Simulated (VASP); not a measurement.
```yaml
crystal:
  lattice:
    - [0.00000, 3.55762, 3.50874]
    - [3.49879, 0.00000, 3.50874]
    - [3.49879, 3.55762, 0.00000]
  atoms:
    - { symbol: K, position: [0.00000, 0.00000, 0.00000] }
    - { symbol: I, position: [0.48726, 0.51274, 0.51274] }
```

Method: PBE GGA, VASP's PBE PAW potentials (set 64) (plane waves; VASP). Settings: 400 eV cut-off, 6×6×6 Γ-centred mesh, Gaussian smearing of 0.050 eV, potentials K_sv I.

Q: Give the stress tensor in GPa (positive for a compressed cell).

A: 
```
1.06  0.00  0.00
0.00  0.47  0.00
0.00  0.00  0.84
```
The pressure is its mean diagonal, 0.79 GPa.

The compound is KI in the rock salt structure. The cell was not relaxed at this level, atoms are displaced from their ideal sites.
